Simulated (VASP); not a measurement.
Input:

```xyz
3
Lattice="0.0000 3.0132 3.0132 3.0132 0.0000 3.0132 3.0132 3.0132 0.0000" Properties=species:S:1:pos:R:3 pbc="T T T"
Sr     3.0132     3.0132     6.0263
Cl     1.5066     1.5066     1.5066
Cl     4.5198     4.5198     4.5198
```

Method: PBE GGA, VASP's PBE PAW potentials (set 64) (plane waves; VASP 6.6.1). Settings: 500 eV cut-off, 6×6×6 Γ-centred mesh, Gaussian smearing of 0.050 eV, potentials Sr_sv Cl.

**Question.** The ions, cell shape and volume at an external pressure of 45.0 GPa are relaxed. What does this cell relax into?

**Answer.** 
```xyz
3
Lattice="0.0000 3.0121 3.0121 3.0121 0.0000 3.0121 3.0121 3.0121 0.0000" Properties=species:S:1:pos:R:3 pbc="T T T"
Sr     0.0000     0.0000     0.0000
Cl     1.5061     1.5061     1.5061
Cl     4.5182     4.5182     4.5182
```
Space group Fm-3m (225), at a tolerance of 0.03 Å.

**Question.** How do energy and volume change from the first to the last step?

**Answer.** The energy (σ→0) changes by +5.4 meV/atom and the volume by -0.1 %, in 3 ionic steps.

| step | E(σ→0) (eV) | max force (eV/Å) | pressure (GPa) | volume (Å³) |
|---|---|---|---|---|
| 1 | -9.7706 | 0.000 | 44.80 | 54.71 |
| 2 | -9.7197 | 0.000 | 45.45 | 54.53 |
| 3 | -9.7543 | 0.000 | 45.00 | 54.66 |

The compound is SrCl2 in the fluorite structure. This run relaxes it under an external pressure of 45 GPa, where fluorite is a hypothetical phase: under pressure, SrCl2 turns into denser structures such as the cotunnite type. Symmetry was kept, so distortions that lower it aren't found.
